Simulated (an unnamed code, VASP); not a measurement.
# Cross-check of Ta4N between VASP and the unnamed code, part 2 of 2

Wanted: the spread between two codes on one cell, functional and k mesh. Of the first pair: The structure shown is the start of the unnamed-code relaxation below; VASP solves that cell, so the two are compared at the walk's first step.

VASP 6.6.1 and the unnamed code.

So far. Step 3 (VASP: single point, PBE, start cell, pair 1): The run ends at a pressure of -3.11 GPa, with forces up to 5.6 eV/Å.

**6. VASP: single point, PBE, relaxed atoms in a fixed cell, pair 2**

Level of this step: PBE; plane waves and PAW (Ta_pv, N) (VASP).

The same cell, functional, mesh and smearing now go to VASP, with its own data sets.

Contents of INCAR:

```
SYSTEM = Ta4N
PREC = Accurate
ENCUT = 520
EDIFF = 1E-06
NELM = 120
ISMEAR = 1
SIGMA = 0.15
LREAL = .FALSE.
ALGO = Normal
GGA = PE
NBANDS = 30
LASPH = .TRUE.
LORBIT = 11
LWAVE = .FALSE.
LCHARG = .FALSE.
ISIF = 2
LDIPOL = .TRUE.
IDIPOL = 3
DIPOL = 0.5 0.5 0.295
LVHAR = .TRUE.
GGA_COMPAT = .FALSE.
NELMDL = -8
KPAR = 2
```

Contents of POSCAR:

```
Ta4N
1.0
    3.3199269426      0.0000000000      0.0000000000
    1.6599634713      2.3475393981      0.0000000000
    0.0000000000      0.0000000000     40.5832434156
Ta N
4 1
Direct
    0.5000000000      0.0000000000      0.1853597084
    0.0000000000      0.0000000000      0.2432044898
    0.4950115672      0.0099768657      0.2998964984
    0.9710105585      0.0579788831      0.3612008261
    0.3442540531      0.3114918939      0.3831687293
```

Contents of KPOINTS:

```
Automatic mesh
0
Gamma
12 12 1
0 0 0
```

Potentials, in the order of the species: Ta_pv and N (PBE family, release 64).

Command:

```console
mpirun -np 2 vasp_std
```

Numbers of over 12 decimals in the logs are rounded to 6 here.

What it wrote:

```text
[... set-up lines as in an earlier step ...]
 entering main loop
       N       E                     dE             d eps       ncg     rms          rms(c)
DAV:   1     0.362102249056E+03    0.36210E+03   -0.26301E+04  3492   0.132E+03
DAV:   2    -0.353121123414E+02   -0.39741E+03   -0.38949E+03  3340   0.330E+02
DAV:   3    -0.598713343396E+02   -0.24559E+02   -0.23881E+02  3116   0.742E+01
DAV:   4    -0.609123589069E+02   -0.10410E+01   -0.10209E+01  3474   0.141E+01
[...]
DAV:  35    -0.550241295220E+02   -0.25694E-05   -0.19696E-07  1678   0.222E-03    0.398E-04
DAV:  36    -0.550241312069E+02   -0.16849E-05   -0.55957E-08  1566   0.103E-03    0.309E-04
DAV:  37    -0.550241320141E+02   -0.80722E-06   -0.40574E-08  1578   0.815E-04
   1 F= -.55024132E+02 E0= -.55023136E+02  d E =-.298669E-02
```

OUTCAR, selected parts (step 6):

```text
  Total        2.4722099      5.3652077     -0.9621389      0.0000000      0.0134110      0.0000000
  in kB       12.5229821     27.1774657     -4.8737155      0.0000000      0.0679335      0.0000000
  external PRESSURE =      11.6089108 kB  Pullay stress =       0.0000000 kB

 POSITION                                       TOTAL-FORCE (eV/Angst)
 -----------------------------------------------------------------------------------
      1.65996      0.00000      7.52250         0.000000     -0.015339      0.447668
      0.00000      0.00000      9.87003        -0.000000      0.014815     -0.453158
      1.65996      0.02342     12.17077        -0.000000      0.003092     -0.002005
      3.31993      0.13611     14.65870        -0.000000      0.017469     -0.100943
      1.65996      0.73124     15.55023         0.000000     -0.020037      0.108438
 -----------------------------------------------------------------------------------
    total drift:                               -0.000003     -0.000177     -0.000375

  FREE ENERGIE OF THE ION-ELECTRON SYSTEM (eV)
  ---------------------------------------------------
  free  energy   TOTEN  =       -55.0241320141 eV

  energy  without entropy=      -55.0211453280  energy(sigma->0) =      -55.02313645

[... 1 part as in an earlier step ...]

[... 2 further parts left out ...]
[key lines of the parts left out:]
E-fermi :  -2.4292
```

The run ends at a pressure of 1.16 GPa, with forces up to 0.45 eV/Å.

**7. Differences**

What differs besides the data sets and the points named for the pairs above, as far as they apply: the data sets hold 57 valence electrons in the unnamed code (on its PAW soft_1 files) and 49 in VASP. Total energies have different zeros and are not compared.

Forces (eV/Å; atoms numbered as in POSCAR):

```csv
atom,"unnamed code x, y, z","VASP x, y, z"
Ta1,"0.000, -0.015, 0.450","0.000, -0.015, 0.448"
Ta2,"0.000, 0.015, -0.450","0.000, 0.015, -0.453"
Ta3,"0.000, 0.000, 0.000","0.000, 0.003, -0.002"
Ta4,"0.000, 0.000, 0.001","0.000, 0.017, -0.101"
N5,"0.000, -0.001, 0.000","0.000, -0.020, 0.108"
```

The forces differ by 39 meV/Å r.m.s., which is 23.2 % of the r.m.s. force of 0.169 eV/Å (both taken over all components). Where the cell holds vacuum, a pressure given here is an average over it and none of the material.

**8. Further runs**

Further runs change the set-up of one program: the unnamed code's method, potentials or start, or VASP's data sets, cutoff or form of LDA. The table gives that difference for each run.

```csv
run,r.m.s. force difference (meV/Å)
as above,39
VASP with the data sets Ta_sv_GW and N,25
```

**9. The unnamed code: relaxation, PBE**

The two programs are compared at the cell with which this relaxation starts, whose forces are those of its first step. This pair takes another composition, Ta8N, with 9 atoms.

The structure compared here is the start of the unnamed-code relaxation; VASP solves that cell, so the two are compared at the walk's first step.

Contents of input.yaml:

```yaml
crystal:
  lattice:
    - [6.6398538852, 0.0, 0.0]
    - [1.6599634713, 2.3475393981, 0.0]
    - [0.0, 0.0, 23.4366180368]
  atoms:
    - { symbol: Ta, position: [0.75, 0.0, 0.320972] }
    - { symbol: Ta, position: [0.25, 0.0, 0.320972] }
    - { symbol: Ta, position: [0.0, 0.0, 0.421137] }
    - { symbol: Ta, position: [0.5, 0.0, 0.421137] }
    - { symbol: Ta, position: [0.75, 0.0, 0.521303] }
    - { symbol: Ta, position: [0.25, 0.0, 0.521303] }
    - { symbol: Ta, position: [0.0, 0.0, 0.621468] }
    - { symbol: Ta, position: [0.5, 0.0, 0.621468] }
    - { symbol: "N", position: [0.1875, 0.25, 0.679028] }
  periodic: [true, true, false]
kpoints:
  mp_grid: { grid: [6, 12, 1] }
hamiltonian:
  xc: pbe
  pseudopotentials: { kind: paw, paw: { folder: soft_1 } }
scf:
  occupations: { method: methfessel_paxton, width: 0.15 }
output:
  forces: true
  eigenvalues: true
relax:
  adjacent_minimum: "off"
  f_tol: 0.003
  max_steps: 120
  constraints: [{ sites: [0, 1, 2, 3] }]
```

Command:

```console
dft run input.yaml --threads 8 --pin off --max-ram 20480MiB --backend cpu --events-out ev --progress --plain --runs-dir out
```

What it wrote:

```text
[...]
Crystal: 9 atoms, lattice volume = 632.584 Å³
Basis set: ecut = 420 eV, 12355 PW (Γ), exchange–correlation on 90×40×576 points (8 copies of the dense FFT grid, shifted against one another)
Bands: 66, of which v1, the nominal top of the filled ones, is band 55 counted from 1 (54 counted from 0)
Symmetry: 1 space group operations
[...]
k-points: 38 of 72 (time reversal used)
[...]
atoms:
    - { symbol: Ta, position: [0.75, 0.0, 0.185360] }
    - { symbol: Ta, position: [0.25, 0.0, 0.185360] }
    - { symbol: Ta, position: [0.0, 0.0, 0.243204] }
    - { symbol: Ta, position: [0.5, 0.0, 0.243204] }
    - { symbol: Ta, position: [0.746707, 0.022047, 0.301498] }
    - { symbol: Ta, position: [0.246645, 0.00877764, 0.299605] }
    - { symbol: Ta, position: [-0.016066, 0.125869, 0.361130] }
    - { symbol: Ta, position: [0.469276, 0.056393, 0.356756] }
    - { symbol: N, position: [0.164153, 0.386257, 0.384102] }
[key lines of the parts left out:]
SCF converged after 4 iterations
Free energy (F): -79847.301229 eV
Fermi energy:    -4.961943 eV
```

It took 6.5 min on 8 threads of Arm Neoverse N1, shared host; peak memory 2.6 GiB.

**10. VASP: single point, PBE, start cell, pair 3**

The same cell, functional, mesh and smearing now go to VASP, with its own data sets.

INCAR, as its differences from that of step 6:

```diff
@@ -1,2 +1,2 @@
-SYSTEM = Ta4N
+SYSTEM = Ta8N
 PREC = Accurate
@@ -10,3 +10,3 @@
 GGA = PE
-NBANDS = 30
+NBANDS = 57
 LASPH = .TRUE.
@@ -18,3 +18,3 @@
 IDIPOL = 3
-DIPOL = 0.5 0.5 0.295
+DIPOL = 0.5 0.5 0.495
 LVHAR = .TRUE.
```

Contents of POSCAR:

```
Ta8N
1.0
    6.6398538852      0.0000000000      0.0000000000
    1.6599634713      2.3475393981      0.0000000000
    0.0000000000      0.0000000000     23.4366180368
Ta N
8 1
Direct
    0.7499999377      0.0000000000      0.3209719930
    0.2499999290      0.0000000000      0.3209719930
    0.0000000000      0.0000000000      0.4211369996
    0.5000000086      0.0000000000      0.4211369996
    0.7499999377      0.0000000000      0.5213029875
    0.2499999290      0.0000000000      0.5213029875
    0.0000000000      0.0000000000      0.6214679941
    0.5000000086      0.0000000000      0.6214679941
    0.1874999130      0.2500000641      0.6790280054
```

Contents of KPOINTS:

```
Automatic mesh
0
Gamma
6 12 1
0 0 0
```

Command:

```console
mpirun -np 2 vasp_std
```

What it wrote:

```text
[banner, memory and clock lines left out]
running    2 mpi-ranks, on    1 nodes
[...]
LDA part: xc-table for (Slater+PW92), standard interpolation
|                                                                             |
|           W    W    AA    RRRRR   N    N  II  N    N   GGGG   !!!           |
|           W    W   A  A   R    R  NN   N  II  NN   N  G    G  !!!           |
|           W    W  A    A  R    R  N N  N  II  N N  N  G       !!!           |
|           W WW W  AAAAAA  RRRRR   N  N N  II  N  N N  G  GGG   !            |
|           WW  WW  A    A  R   R   N   NN  II  N   NN  G    G                |
|           W    W  A    A  R    R  N    N  II  N    N   GGGG   !!!           |
|                                                                             |
|     Your reciprocal lattice and k-lattice belong to different lattice       |
|     classes:                                                                |
|                                                                             |
|        The reciprocal lattice is simple monoclinic,                         |
|        whereas your k-lattice is base centered orthorhombic.                |
|                                                                             |
|     Results are often still useful ...                                      |
|                                                                             |

 POSCAR, INCAR and KPOINTS ok, starting setup
[...]
entering main loop
       N       E                     dE             d eps       ncg     rms          rms(c)
DAV:   1     0.842576051437E+03    0.84258E+03   -0.51685E+04  5356   0.146E+03
DAV:   2    -0.599282875482E+02   -0.90250E+03   -0.88281E+03  5035   0.401E+02
DAV:   3    -0.106576326825E+03   -0.46648E+02   -0.44544E+02  5603   0.772E+01
DAV:   4    -0.108536521383E+03   -0.19602E+01   -0.19156E+01  5400   0.145E+01
[...]
DAV:  38    -0.991704595469E+02   -0.32806E-05   -0.25729E-07  2824   0.208E-03    0.199E-03
DAV:  39    -0.991704616563E+02   -0.21094E-05   -0.25821E-07  2896   0.228E-03    0.435E-04
DAV:  40    -0.991704623041E+02   -0.64777E-06   -0.88173E-08  2544   0.112E-03
   1 F= -.99170462E+02 E0= -.99171591E+02  d E =0.338624E-02
```

From OUTCAR (step 10):

```text
  Total       -9.0928734     -4.5777371     -9.4164533      1.7703007      0.6396535      0.3961917
  in kB      -39.8791021    -20.0768270    -41.2982439      7.7641027      2.8053626      1.7375992
  external PRESSURE =     -33.7513910 kB  Pullay stress =       0.0000000 kB

 POSITION                                       TOTAL-FORCE (eV/Angst)
 -----------------------------------------------------------------------------------
      4.97989      0.00000      7.52250         0.026147     -0.020490      0.438884
      1.65996      0.00000      7.52250        -0.015634      0.013934      0.548157
      0.00000      0.00000      9.87003        -0.034754      0.019405     -0.392904
      3.31993      0.00000      9.87003         0.036554     -0.108122     -0.307009
      4.97989      0.00000     12.21758        -0.247514     -0.083259      0.100986
      1.65996      0.00000     12.21758         0.238577     -0.005197     -0.195897
      0.00000      0.00000     14.56511         1.421523     -0.630247      3.056766
      3.31993      0.00000     14.56511        -1.764152      0.837011      1.133979
      1.65996      0.58689     15.91412         0.339254     -0.023035     -4.382962
 -----------------------------------------------------------------------------------
    total drift:                               -0.000011     -0.000145      0.000464

  FREE ENERGIE OF THE ION-ELECTRON SYSTEM (eV)
  ---------------------------------------------------
  free  energy   TOTEN  =       -99.1704623041 eV

  energy  without entropy=      -99.1738485485  energy(sigma->0) =      -99.17159105

[... 3 further parts left out ...]
[key lines of the parts left out:]
E-fermi :  -0.7619
```

The run ends at a pressure of -3.38 GPa, with forces up to 4.4 eV/Å.

**11. Comparison**

What differs besides the data sets and the points named for the pairs above, as far as they apply: the data sets hold 109 valence electrons in the unnamed code (on its PAW soft_1 files) and 93 in VASP. Total energies have different zeros and are not compared.

Forces (eV/Å; atoms numbered as in POSCAR):

```csv
atom,"unnamed code x, y, z","VASP x, y, z"
Ta1,"0.026, -0.021, 0.439","0.026, -0.020, 0.439"
Ta2,"-0.016, 0.014, 0.550","-0.016, 0.014, 0.548"
Ta3,"-0.035, 0.020, -0.388","-0.035, 0.019, -0.393"
Ta4,"0.036, -0.109, -0.302","0.037, -0.108, -0.307"
Ta5,"-0.248, -0.083, 0.099","-0.248, -0.083, 0.101"
Ta6,"0.239, -0.005, -0.201","0.239, -0.005, -0.196"
Ta7,"1.443, -0.648, 3.087","1.422, -0.630, 3.057"
Ta8,"-1.788, 0.851, 1.148","-1.764, 0.837, 1.134"
N9,"0.342, -0.019, -4.432","0.339, -0.023, -4.383"
```

The forces differ by 14 meV/Å r.m.s., which is 1.2 % of the r.m.s. force of 1.172 eV/Å (both taken over all components). Where the cell holds vacuum, a pressure given here is an average over it and none of the material.

**12. What came out**

- r.m.s. force difference (single point, PBE, start cell, pair 1): 0.91 % of the r.m.s. force
- r.m.s. force difference (single point, PBE, relaxed atoms in a fixed cell, pair 2): 39 meV/Å
- r.m.s. force difference (single point, PBE, start cell, pair 3): 1.2 % of the r.m.s. force

The r.m.s. force difference is 39 meV/Å (single point, PBE, relaxed atoms in a fixed cell, pair 2), beyond the 12 meV/Å picked in this series as the mark of a large difference. The data sets hold unlike numbers of valence electrons (57 in the unnamed code and 49 in VASP and 109 in the unnamed code and 93 in VASP), so part of the differences may come from the potentials. Single point, PBE, relaxed atoms in a fixed cell, pair 2, VASP with the data sets Ta_sv_GW and N: r.m.s. force difference goes from 39 to 25 meV/Å. 1 further pair of this series is not shown here. Such differences can come from data sets, numerical settings and the points named under the comparisons, not from the functional's error against experiment.

[Lines on the potential files, build, host, timing and source positions are cut from VASP's logs without a mark.]

[Logs are printed without paths, hosts, clocks, repeated set-up lines and the standing remarks that a program may print on its own settings, such as how far it seeks lower states.]

[Hosts, paths, dates, database ids (printed as entryN), source tags and the programs' standing remarks are cut or masked in the printed files.]

[VASP runs that did not converge can be left out without a line of their own.]
